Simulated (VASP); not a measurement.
# Cd2SO (P3m1) in VASP: notebook, part 2 of 2

VASP 6.6.1. The steps go on from the part before.

### Step 3. Single point, PBE

Contents of INCAR:

```
PREC = Accurate
ENCUT = 600
EDIFF = 1E-6
ISMEAR = 0
SIGMA = 0.05
LREAL = False
LASPH = True
NELM = 120
ALGO = Normal
ISIF = 2
LWAVE = False
LCHARG = False
GGA = PE
NBANDS = 26
GGA_COMPAT = False
```

Contents of KPOINTS:

```
Automatic mesh
0
Gamma
  6 6 4
```

Contents of POSCAR:

```
Cd2SO
1.0
    3.8592867240      0.0000000000      0.0000000000
   -1.9296433620      3.3422403435      0.0000000000
    0.0000000000      0.0000000000      6.3534433022
O S Cd
1 1 2
Direct
    0.6666666667      0.3333333333      0.0049300252
    0.3333333333      0.6666666667      0.4914436408
    0.6666666667      0.3333333333      0.6613578965
    0.3333333333      0.6666666667      0.0922684375
```

Potentials or basis: VASP PAW PBE potentials, release 64 (O, S, Cd).

On the command line:

```sh
> cat potpaw_PBE.64/O/POTCAR potpaw_PBE.64/S/POTCAR potpaw_PBE.64/Cd/POTCAR > POTCAR
> mpirun -np 1 vasp_std > vasp.out
```

OUTCAR:

```text
PREC = Accurate
   ENCUT = 600
   EDIFF = 1E-6
   ISMEAR = 0
   LREAL = False
   LASPH = True
   NELM = 120
   ISIF = 2
   GGA = PE

 ion  position               nearest neighbor table
   1  0.667  0.333  0.005-   3 2.18   4 2.30   4 2.30   4 2.30
   2  0.333  0.667  0.491-   3 2.48   3 2.48   3 2.48   4 2.54
   3  0.667  0.333  0.661-   1 2.18   2 2.48   2 2.48   2 2.48   4 3.53   4 3.53   4 3.53
   4  0.333  0.667  0.092-   1 2.30   1 2.30   1 2.30   2 2.54   3 3.53   3 3.53   3 3.53

  LATTYP: Found a hexagonal cell.
 ALAT       =     3.8592867240
 C/A-ratio  =     1.6462739767

  Lattice vectors:

 A1 = (   3.8592867240,   0.0000000000,   0.0000000000)
 A2 = (  -1.9296433620,   3.3422403435,   0.0000000000)
 A3 = (   0.0000000000,   0.0000000000,   6.3534433022)

Analysis of symmetry for initial positions (statically):
=====================================================================
 Subroutine PRICEL returns:
 Original cell was already a primitive cell.

 Routine SETGRP: Setting up the symmetry group for a
 hexagonal supercell.

 Subroutine GETGRP returns: Found  6 space group operations
 (whereof  6 operations were pure point group operations)
 out of a pool of 24 trial point group operations.

The static configuration has the point symmetry C_3v.

Analysis of symmetry for dynamics (positions and initial velocities):
=====================================================================
 Subroutine PRICEL returns:
 Original cell was already a primitive cell.

 Routine SETGRP: Setting up the symmetry group for a
 hexagonal supercell.

 Subroutine GETGRP returns: Found  6 space group operations
 (whereof  6 operations were pure point group operations)
 out of a pool of 24 trial point group operations.

The dynamic configuration has the point symmetry C_3v.

 Subroutine INISYM returns: Found  6 space group operations
 (whereof  6 operations are pure point group operations),
 and found     1 'primitive' translations

----------------------------------------------------------------------------------------

                                     Primitive cell

  volume of cell :      81.9509

  direct lattice vectors                    reciprocal lattice vectors
     3.859286724  0.000000000  0.000000000     0.259115239  0.149600253  0.000000000
    -1.929643362  3.342240343  0.000000000     0.000000000  0.299200505  0.000000000
     0.000000000  0.000000000  6.353443302     0.000000000  0.000000000  0.157394967

  length of vectors
     3.859286724  3.859286724  6.353443302     0.299200505  0.299200505  0.157394967

  position of ions in fractional coordinates (direct lattice)
     0.666666667  0.333333333  0.004930025
     0.333333333  0.666666667  0.491443641
     0.666666667  0.333333333  0.661357897
     0.333333333  0.666666667  0.092268438

  ion indices of the primitive-cell ions
   primitive index   ion index
                 1           1
                 2           2
                 3           3
                 4           4

----------------------------------------------------------------------------------------

 KPOINTS: Automatic mesh

Automatic generation of k-mesh.
 Grid dimensions read from file:
 generate k-points for:    6    6    4

 Generating k-lattice:

  Cartesian coordinates                     Fractional coordinates (reciprocal lattice)
     0.043185873  0.024933375  0.000000000     0.166666667  0.000000000  0.000000000
     0.000000000  0.049866751  0.000000000     0.000000000  0.166666667  0.000000000
     0.000000000  0.000000000  0.039348742     0.000000000  0.000000000  0.250000000

  Length of vectors
     0.049866751  0.049866751  0.039348742

  Shift w.r.t. Gamma in fractional coordinates (k-lattice)
     0.000000000  0.000000000  0.000000000

 Subroutine IBZKPT returns following result:
 ===========================================

 Found     24 irreducible k-points:

 Following reciprocal coordinates:
            Coordinates               Weight
  0.000000  0.000000  0.000000      1.000000
  0.166667  0.000000  0.000000      6.000000
  0.333333 -0.000000  0.000000      6.000000
  0.500000  0.000000  0.000000      3.000000
  0.166667  0.166667  0.000000      6.000000
  0.333333  0.166667  0.000000     12.000000
[... 16 lines left out ...]
  0.333333  0.166667  0.500000     12.000000
  0.333333  0.333333  0.500000      2.000000
   k-points           NKPTS =     24   k-points in BZ     NKDIM =     24   number of bands    NBANDS=     26
   number of dos      NEDOS =    301   number of ions     NIONS =      4
   total plane-waves  NPLWV =  55296
   dimension x,y,z NGX =    32 NGY =   32 NGZ =   54
   dimension x,y,z NGXF=    64 NGYF=   64 NGZF=  108
   ions per type =               1   1   2
   NGX,Y,Z   is equivalent  to a cutoff of  13.78, 13.78, 14.13 a.u.
   NGXF,Y,Z  is equivalent  to a cutoff of  27.57, 27.57, 28.26 a.u.
 SYSTEM =  unknown system
   PREC   = accura    normal or accurate (medium, high low for compatibility)
   ISTART =      0    job   : 0-new  1-cont  2-samecut
   ICHARG =      2    charge: 1-file 2-atom 10-const
   ISPIN  =      1    spin polarized calculation?
   LNONCOLLINEAR =      F non collinear calculations
   LSORBIT =      F    spin-orbit coupling
   LASPH  =      T    aspherical Exc in radial PAW
   ENCUT  =  600.0 eV  44.10 Ry    6.64 a.u.   7.71  7.71 12.69*2*pi/ulx,y,z
   NELM   =    120;   NELMIN=  2; NELMDL= -5     # of ELM steps
   EDIFF  = 0.1E-05   stopping-criterion for ELM
   LREAL  =      F    real-space projection
   EDIFFG = 0.1E-04   stopping-criterion for IOM
   NSW    =      0    number of steps for IOM
   IBRION =     -1    ionic relax: 0-MD 1-quasi-New 2-CG
   NFREE  =      0    steps in history (QN), initial steepest desc. (CG)
   ISIF   =      2    stress and relaxation
   ISYM   =      2    0-nonsym 1-usesym 2-fastsym
   POTIM  = 0.5000    time-step for ionic-motion
   TEBEG  =    0.0;   TEEND  =   0.0 temperature during run
   PSTRESS=    0.0 pullay stress
   NELECT =      36.0000    total number of electrons
   NUPDOWN=      -1.0000    fix difference up-down
   EMIN   =  10.00;   EMAX   =-10.00  energy-range for DOS
   EFERMI =   0.00;   METHOD = LEGACY
   ISMEAR =     0;   SIGMA  =   0.05  broadening in eV -4-tet -1-fermi 0-gaus
   EFERMI_NEDOS =   21; number of points for ismear=-14 and -15
   IALGO  =     38    algorithm
   IMIX   =      4    mixing-type and parameters
     AMIX     =   0.40;   BMIX     =  1.00
     AMIX_MAG =   1.60;   BMIX_MAG =  1.00
  volume/ion in A,a.u.               =      20.49       138.26
  Fermi-wavevector in a.u.,A,eV,Ry     =   1.244489  2.351743 21.072060  1.548753
  Thomas-Fermi vector in A             =   2.378753
   LORBIT       =      0    0 simple, 1 ext, 2 COOP (PROOUT), +10 PAW based schemes
   GGA     = PE    functional components
   LHFCALC =     F    Hartree Fock is set to
   AEXX    =    0.0000 exact exchange contribution
   IVDW    =     0    specifies the selected vdW correction
   LEPSILON=     F    determine dielectric tensor
   LRPA    =     F    only Hartree local field effects (RPA)
 non-spin polarized calculation
 Gauss-broadening in eV      SIGMA  =   0.05
  energy-cutoff  :      600.00
  volume of cell :       81.95
 maximum number of plane-waves:      2756
 NGX is ok and might be reduce to    32
   NGX = 15   NGY = 15   NGZ = 25

 number of electron      36.0000000 magnetization

 Free energy of the ion-electron system (eV)
  ---------------------------------------------------
  ext. energy  EPLUGINS =         0.00000000
  ---------------------------------------------------
  free energy    TOTEN  =       -13.49556001 eV

  energy without entropy =      -13.49492158  energy(sigma->0) =      -13.49524080

 E-fermi :   1.3697     XC(G=0):  -9.5954

 val. band max:        1.3569230216   @ k =   0.0000   0.0000   0.0000
 cond. band min:       2.0575949828   @ k =   0.0000   0.0000   0.2500
 fundamental gap:      0.7006719612
 Fermi energy:         1.3697498704

 k-point     1 :       0.0000    0.0000    0.0000
  band No.  band energies     occupation
      1     -15.7477      2.00000
      2     -11.1587      2.00000
      3      -6.4395      2.00000
      4      -6.4395      2.00000
      5      -6.4361      2.00000
      6      -6.3025      2.00000
[... 685 lines left out ...]
     25      11.3001      0.00000
     26      12.0703      0.00000

------------------------ aborting loop because EDIFF is reached ----------------------------------------

  FORCE on cell =-STRESS in cart. coord.  units (eV):
  Direction    XX          YY          ZZ          XY          YZ          ZX
  --------------------------------------------------------------------------------------
  -------------------------------------------------------------------------------------
  Total        1.4060598      1.4060598      1.5796409     -0.0000000      0.0000000      0.0000000
  in kB       27.4890988     27.4890988     30.8826864     -0.0000000      0.0000000      0.0000000
  external PRESSURE =      28.6202947 kB  Pullay stress =       0.0000000 kB

 VOLUME and BASIS-vectors are now :
 -----------------------------------------------------------------------------
  energy-cutoff  :      600.00
  volume of cell :       81.95
      direct lattice vectors                 reciprocal lattice vectors
     3.859286724  0.000000000  0.000000000     0.259115239  0.149600253  0.000000000
    -1.929643362  3.342240343  0.000000000     0.000000000  0.299200505  0.000000000
     0.000000000  0.000000000  6.353443302     0.000000000  0.000000000  0.157394967

 POSITION                                       TOTAL-FORCE (eV/Angst)
 -----------------------------------------------------------------------------------
      1.92964      1.11408      0.03132         0.000000     -0.000000      0.110574
     -0.00000      2.22816      3.12236        -0.000000     -0.000000     -0.047743
      1.92964      1.11408      4.20190        -0.000000     -0.000000     -0.132838
     -0.00000      2.22816      0.58622        -0.000000      0.000000      0.070008
 -----------------------------------------------------------------------------------
    total drift:                               -0.000000      0.000000     -0.000178

  FREE ENERGIE OF THE ION-ELECTRON SYSTEM (eV)
  ---------------------------------------------------
  free  energy   TOTEN  =       -13.4955600106 eV

  energy  without entropy=      -13.4949215842  energy(sigma->0) =      -13.49524080
```

stdout:

```text
POSCAR found type information on POSCAR O S Cd
 POSCAR found :  3 types and       4 ions
 scaLAPACK will be used
 LDA part: xc-table for (Slater+PW92), standard interpolation
 POSCAR, INCAR and KPOINTS ok, starting setup
 FFT: planning ... GRIDC
 FFT: planning ... GRID_SOFT
 FFT: planning ... GRID
 WAVECAR not read
 entering main loop
```

Wall time 53 s (1 thread of Intel Xeon 8481C, shared host); peak memory 0.25 GiB.

Results:

```yaml
Free_energy: -13.4956 eV
Pressure: 2.9 GPa
Largest_force: 0.133 eV/Å
Band_gap_on_the_k_mesh: zero (filled and empty bands touch)
```

Forces in eV/Å, atoms in the order of the input:
```
O    0.000  0.000  0.111
S    0.000  0.000 -0.048
Cd   0.000  0.000 -0.133
Cd   0.000  0.000  0.070
```

Levels at points of the mesh, in eV from the Fermi level:
```
           k point  band 14  band 15  band 16  band 17  band 18  band 19  band 20  band 21  band 22  band 23
(0.00, 0.00, 0.00)    -1.40    -1.40    -0.75    -0.42    -0.01    -0.01     3.72     6.72     7.77     7.77
(0.50, 0.00, 0.00)    -3.54    -2.95    -2.33    -1.70    -0.85     3.16     4.47     4.83     5.65     8.11
(0.00, 0.00, 0.50)    -2.65    -1.32    -1.32    -0.09    -0.09     1.60     3.01     5.38     7.74     7.74
(0.50, 0.00, 0.50)    -4.19    -2.11    -1.93    -1.49    -1.07     2.88     4.06     4.98     6.17     7.25
```

Caveat: semilocal functionals underestimate gaps, and a narrow one can read as zero.

The gap in the log of VASP goes by the Fermi energy; the results here count the filled bands.